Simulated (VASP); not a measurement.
OSZICAR of a VASP run on Cl (space group Cmce), which finds elastic constants by finite differences (IBRION = 6), so that the steps are small displacements and strains of the relaxed crystal:

### OSZICAR
```
...
DAV:   9    -0.805563238611E+01   -0.20551E-04   -0.14363E-06  1312   0.763E-03    0.172E-03
DAV:  10    -0.805563693111E+01   -0.45450E-05   -0.82488E-08   668   0.213E-03    0.192E-03
DAV:  11    -0.805564272314E+01   -0.57920E-05   -0.20017E-08   652   0.107E-03    0.739E-04
DAV:  12    -0.805564276584E+01   -0.42694E-07   -0.73116E-09   648   0.611E-04
  10 F= -.80556428E+01 E0= -.80556428E+01  d E =-.688313E-18
       N       E                     dE             d eps       ncg     rms          rms(c)
DAV:   1    -0.811588766034E+01   -0.60245E-01   -0.28638E+00  1282   0.101E+01    0.274E+00
DAV:   2    -0.807546055159E+01    0.40427E-01   -0.10283E-01  1488   0.240E+00    0.852E-01
DAV:   3    -0.805811827432E+01    0.17342E-01   -0.29561E-02  1540   0.117E+00    0.322E-01
DAV:   4    -0.805596413915E+01    0.21541E-02   -0.49035E-03  1366   0.492E-01    0.178E-01
DAV:   5    -0.805563357737E+01    0.33056E-03   -0.16729E-03  1372   0.279E-01    0.417E-02
DAV:   6    -0.805563935973E+01   -0.57824E-05   -0.11501E-04  1304   0.813E-02    0.427E-02
DAV:   7    -0.805564429226E+01   -0.49325E-05   -0.43307E-05  1564   0.434E-02    0.190E-02
DAV:   8    -0.805564189407E+01    0.23982E-05   -0.12385E-05  1610   0.288E-02    0.133E-02
DAV:   9    -0.805564219291E+01   -0.29884E-06   -0.61565E-06  1448   0.165E-02    0.265E-03
DAV:  10    -0.805564223028E+01   -0.37377E-07   -0.66848E-07  1202   0.598E-03
  11 F= -.80556422E+01 E0= -.80556422E+01  d E =-.691224E-18
       N       E                     dE             d eps       ncg     rms          rms(c)
DAV:   1    -0.808207575107E+01   -0.26434E-01   -0.16935E+00  1224   0.836E+00    0.926E-01
DAV:   2    -0.807022731889E+01    0.11848E-01   -0.40707E-02  1582   0.155E+00    0.544E-01
DAV:   3    -0.805990356579E+01    0.10324E-01   -0.18523E-02  1440   0.961E-01    0.804E-02
DAV:   4    -0.805988104220E+01    0.22524E-04   -0.23078E-03  1440   0.323E-01    0.581E-02
DAV:   5    -0.805974793401E+01    0.13311E-03   -0.13299E-04  1592   0.837E-02    0.178E-02
DAV:   6    -0.805969911776E+01    0.48816E-04   -0.54416E-05  1562   0.487E-02    0.475E-03
DAV:   7    -0.805969520130E+01    0.39165E-05   -0.33405E-06  1386   0.126E-02    0.221E-03
DAV:   8    -0.805969660334E+01   -0.14020E-05   -0.26271E-07   778   0.399E-03    0.537E-04
DAV:   9    -0.805969954895E+01   -0.29456E-05   -0.12988E-07   708   0.267E-03    0.526E-04
DAV:  10    -0.805970630640E+01   -0.67575E-05   -0.16334E-07   766   0.358E-03    0.609E-04
DAV:  11    -0.805970808168E+01   -0.17753E-05   -0.69760E-08   648   0.197E-03    0.412E-04
DAV:  12    -0.805970891255E+01   -0.83087E-06   -0.18033E-08   642   0.991E-04    0.542E-05
DAV:  13    -0.805970971235E+01   -0.79981E-06   -0.80165E-09   642   0.648E-04    0.905E-05
DAV:  14    -0.805970982334E+01   -0.11099E-06   -0.26357E-09   630   0.363E-04    0.149E-05
DAV:  15    -0.805970985519E+01   -0.31850E-07   -0.73013E-10   630   0.174E-04
  12 F= -.80597099E+01 E0= -.80597099E+01  d E =-.128080E-10
       N       E                     dE             d eps       ncg     rms          rms(c)
DAV:   1    -0.808719987476E+01   -0.27490E-01   -0.23126E+00  1244   0.866E+00    0.112E+00
DAV:   2    -0.806839311844E+01    0.18807E-01   -0.42355E-02  1508   0.155E+00    0.598E-01
DAV:   3    -0.805942193893E+01    0.89712E-02   -0.20992E-02  1390   0.965E-01    0.101E-01
DAV:   4    -0.805962929945E+01   -0.20736E-03   -0.13027E-03  1332   0.262E-01    0.806E-02
DAV:   5    -0.805967467004E+01   -0.45371E-04   -0.33286E-05  1522   0.407E-02    0.432E-02
DAV:   6    -0.805970890074E+01   -0.34231E-04   -0.33957E-05  1282   0.395E-02    0.130E-02
DAV:   7    -0.805970950680E+01   -0.60606E-06   -0.33551E-06  1344   0.133E-02    0.487E-03
DAV:   8    -0.805970972091E+01   -0.21412E-06   -0.52522E-07  1402   0.463E-03    0.184E-03
DAV:   9    -0.805970982338E+01   -0.10247E-06   -0.51734E-08   748   0.161E-03    0.583E-04
DAV:  10    -0.805970987484E+01   -0.51456E-07   -0.42510E-08   748   0.131E-03
  13 F= -.80597099E+01 E0= -.80597099E+01  d E =-.124413E-10
       N       E                     dE             d eps       ncg     rms          rms(c)
DAV:   1    -0.806551404890E+01   -0.58042E-02   -0.10530E+00  2016   0.628E+00    0.619E-01
DAV:   2    -0.806206134779E+01    0.34527E-02   -0.38296E-02  2530   0.140E+00    0.339E-01
DAV:   3    -0.805984695782E+01    0.22144E-02   -0.33335E-03  2294   0.393E-01    0.109E-01
DAV:   4    -0.805973558317E+01    0.11137E-03   -0.59073E-04  2556   0.158E-01    0.390E-02
DAV:   5    -0.805975009132E+01   -0.14508E-04   -0.23890E-05  2256   0.340E-02    0.167E-02
DAV:   6    -0.805975531758E+01   -0.52263E-05   -0.54160E-06  2166   0.161E-02    0.282E-03
DAV:   7    -0.805975556062E+01   -0.24304E-06   -0.30499E-07  1948   0.389E-03    0.151E-03
DAV:   8    -0.805975568568E+01   -0.12506E-06   -0.19656E-07  1394   0.301E-03    0.473E-04
DAV:   9    -0.805975569810E+01   -0.12425E-07   -0.33100E-08  1092   0.131E-03
  14 F= -.80597557E+01 E0= -.80597557E+01  d E =-.156694E-10
       N       E                     dE             d eps       ncg     rms          rms(c)
DAV:   1    -0.805692829462E+01    0.28274E-02   -0.11152E+00  2018   0.549E+00    0.297E-01
DAV:   2    -0.805984320513E+01   -0.29149E-02   -0.39902E-02  2258   0.126E+00    0.163E-01
DAV:   3    -0.805979955689E+01    0.43648E-04   -0.49140E-04  2288   0.170E-01    0.105E-01
DAV:   4    -0.805975617365E+01    0.43383E-04   -0.16299E-04  2274   0.804E-02    0.183E-02
DAV:   5    -0.805975648567E+01   -0.31202E-06   -0.13344E-05  2226   0.255E-02    0.789E-03
DAV:   6    -0.805975561677E+01    0.86890E-06   -0.28170E-06  2340   0.107E-02    0.314E-03
DAV:   7    -0.805975568779E+01   -0.71017E-07   -0.10317E-06  2144   0.615E-03    0.120E-03
DAV:   8    -0.805975569430E+01   -0.65143E-08   -0.58728E-08  1106   0.175E-03
  15 F= -.80597557E+01 E0= -.80597557E+01  d E =-.152852E-10
       N       E                     dE             d eps       ncg     rms          rms(c)
DAV:   1    -0.805694872481E+01    0.28070E-02   -0.84298E-01  1224   0.535E+00    0.406E-01
DAV:   2    -0.805942661634E+01   -0.24779E-02   -0.29104E-02  1466   0.118E+00    0.136E-01
DAV:   3    -0.805936464306E+01    0.61973E-04   -0.40339E-04  1616   0.159E-01    0.826E-02
DAV:   4    -0.805934163521E+01    0.23008E-04   -0.16244E-04  1416   0.829E-02    0.174E-02
DAV:   5    -0.805934379434E+01   -0.21591E-05   -0.17742E-05  1516   0.319E-02    0.171E-02
DAV:   6    -0.805934557615E+01   -0.17818E-05   -0.22099E-06  1472   0.989E-03    0.116E-02
DAV:   7    -0.805934846327E+01   -0.28871E-05   -0.10520E-06  1362   0.673E-03    0.416E-03
DAV:   8    -0.805934962357E+01   -0.11603E-05   -0.15631E-07   788   0.288E-03    0.117E-03
DAV:   9    -0.805935028686E+01   -0.66328E-06   -0.34103E-08   684   0.137E-03    0.332E-04
DAV:  10    -0.805935049971E+01   -0.21286E-06   -0.11799E-08   658   0.836E-04    0.247E-04
DAV:  11    -0.805935054118E+01   -0.41470E-07   -0.32183E-09   648   0.409E-04
  16 F= -.80593505E+01 E0= -.80593505E+01  d E =-.226546E-11
       N       E                     dE             d eps       ncg     rms          rms(c)
DAV:   1    -0.805552186774E+01    0.38286E-02   -0.14573E+00  1224   0.682E+00    0.710E-01
DAV:   2    -0.805956383165E+01   -0.40420E-02   -0.50757E-02  1506   0.158E+00    0.238E-01
DAV:   3    -0.805939555824E+01    0.16827E-03   -0.76249E-04  1594   0.219E-01    0.142E-01
DAV:   4    -0.805934383089E+01    0.51727E-04   -0.27140E-04  1372   0.109E-01    0.290E-02
DAV:   5    -0.805934007986E+01    0.37510E-05   -0.30493E-05  1512   0.423E-02    0.280E-02
DAV:   6    -0.805933926725E+01    0.81261E-06   -0.39709E-06  1544   0.132E-02    0.193E-02
DAV:   7    -0.805933892644E+01    0.34081E-06   -0.13516E-06  1338   0.788E-03    0.642E-03
DAV:   8    -0.805933892410E+01    0.23360E-08   -0.22815E-07   788   0.352E-03
  17 F= -.80593389E+01 E0= -.80593389E+01  d E =-.370667E-17
       N       E                     dE             d eps       ncg     rms          rms(c)
DAV:   1    -0.805675172252E+01    0.25872E-02   -0.79017E-01  1224   0.511E+00    0.848E-01
DAV:   2    -0.805897811254E+01   -0.22264E-02   -0.25924E-02  1488   0.124E+00    0.248E-01
DAV:   3    -0.805881471446E+01    0.16340E-03   -0.56164E-04  1556   0.192E-01    0.149E-01
DAV:   4    -0.805878548136E+01    0.29233E-04   -0.17965E-04  1424   0.909E-02    0.381E-02
DAV:   5    -0.805877868887E+01    0.67925E-05   -0.20218E-05  1458   0.354E-02    0.335E-02
DAV:   6    -0.805877830645E+01    0.38242E-06   -0.37383E-06  1486   0.132E-02    0.206E-02
DAV:   7    -0.805877804814E+01    0.25831E-06   -0.20866E-06  1354   0.979E-03    0.542E-03
DAV:   8    -0.805877812397E+01   -0.75827E-07   -0.32375E-07  1246   0.427E-03
  18 F= -.80587781E+01 E0= -.80587781E+01  d E =-.149959E-12
       N       E                     dE             d eps       ncg     rms          rms(c)
DAV:   1    -0.805484813207E+01    0.39299E-02   -0.13829E+00  1224   0.662E+00    0.106E+00
DAV:   2    -0.805857263163E+01   -0.37245E-02   -0.43996E-02  1504   0.161E+00    0.343E-01
DAV:   3    -0.805829567476E+01    0.27696E-03   -0.96311E-04  1576   0.245E-01    0.192E-01
DAV:   4    -0.805826238320E+01    0.33292E-04   -0.28140E-04  1456   0.114E-01    0.474E-02
DAV:   5    -0.805825030100E+01    0.12082E-04   -0.34440E-05  1458   0.451E-02    0.419E-02
DAV:   6    -0.805824971750E+01    0.58350E-06   -0.58803E-06  1538   0.165E-02    0.253E-02
DAV:   7    -0.805824882096E+01    0.89654E-06   -0.38477E-06  1338   0.129E-02    0.827E-03
DAV:   8    -0.805824889519E+01   -0.74236E-07   -0.54329E-07  1402   0.555E-03
  19 F= -.80582489E+01 E0= -.80582489E+01  d E =-.563254E-16
```

**Question.** Which electronic solver shows in the log?

**Answer.** It is blocked Davidson (ALGO = Normal, or the opening steps of other solvers). The INCAR had ALGO = Normal.

**Question.** Can the final energy be trusted as converged?

**Answer.** The electronic loop converged at the last step, but that energy belongs to a slightly distorted cell, not to the relaxed crystal. The run used EDIFF = 1E-7, NELM = 100 (PBEsol GGA, plane waves, VASP's PBE PAW potentials (set 64)).

The structure comes from a computed database's Cl entry (Cmce); how it stands against other phases isn't given here. It was relaxed first, which changed the volume by -6 %.
